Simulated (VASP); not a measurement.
VASP runs on AlNi₃ (space group Pm-3m) share one base input (revPBE GGA, plane waves, VASP's PBE PAW potentials (set 64)) and change the settings named in each case.

POSCAR:
```
AlNi3
1.0
  3.5945680000   0.0000000000   0.0000000000
  0.0000000000   3.5945680000   0.0000000000
  0.0000000000   0.0000000000   3.5945680000
Al Ni
1 3
direct
  0.0000000000   0.0000000000   0.0000000000
  0.0000000000   0.5000000000   0.5000000000
  0.5000000000   0.0000000000   0.5000000000
  0.5000000000   0.5000000000   0.0000000000
```

**KPOINTS**
```
Regular mesh
0
G
 9 9 9
0 0 0
```

**INCAR**
```
LMAXMIX=4
LREAL=.FALSE.
LWAVE=.FALSE.
SIGMA=0.2
LORBIT=11
LCHARG=.FALSE.
ISIF=2
ENCUT=300
ISPIN=2   # spin-polarised
SYSTEM=AlNi3
PREC=Accurate
LASPH=.TRUE.
EDIFF=1E-6
ISMEAR=1   # Methfessel-Paxton
GGA=RE   # revPBE
NELM=100
ALGO=Normal
```

POTCAR, in this order: Al Ni (PBE.64 set). Program: vasp_std. The INCAR's line for the spin-polarised start is left out here.

| change | E(σ→0) (eV/atom) | pressure (GPa) | moment (μB) | −TS (eV) |
|---|---|---|---|---|
| base run | -5.1158 | -0.72 | 0.77 | 0.0045 |
| EDIFF = 1E-09, ENCUT = 420, KPOINTS 13×13×13 Γ-centred mesh | -5.1096 | -0.99 | 0.77 | 0.0044 |
| ENCUT = 180, KPOINTS 6×6×6 Γ-centred mesh | -4.1937 | -172.93 | 0.51 | -0.0021 |
| ENCUT = 210, GGA removed, KPOINTS 8×8×8 Γ-centred mesh shifted by (0.5, 0.5, 0.5), POTCAR Al Ni (LDA.64 set) | -6.2046 | -73.60 | 0.40 | -0.0024 |
| ENCUT = 150, ISMEAR = 0, SIGMA = 0.136, KPOINTS 8×8×8 Γ-centred mesh | -0.7786 | -500.65 | 0.00 | -0.0258 |
| EDIFF = 1E-03, ENCUT = 150, ISPIN removed, the spin start removed, KPOINTS 2×2×2 Γ-centred mesh shifted by (0.5, 0.5, 0.5) | -0.8312 | -485.34 | - | -0.0724 |
 Energies of different potentials or functionals have different zeros.  The run has a spin-polarised start. At 300 eV the pressure can carry a Pulay error. Cutoffs of 150 to 210 eV are far too low for these potentials: the huge negative pressures and the raised revPBE energies in those rows come largely from the poor basis and aren't properties of AlNi₃. The smaller or lost moments there can't be put down to the cutoff alone, since the k-mesh and in some rows the smearing or functional change too. The LDA row therefore doesn't show the effect of the functional alone.

Left out are runs that ran out of time, are held back, or changed the cell or the kind of run, fixed moments of cells without a moment, rows past the twelfth, gaps on odd meshes, pressures of charged cells and columns that move by less than the noise.

The structure comes from a computed database's AlNi3 entry; how it stands against other phases isn't given here. The cell was not relaxed at this level, its lattice was scaled by up to 2.5 %.
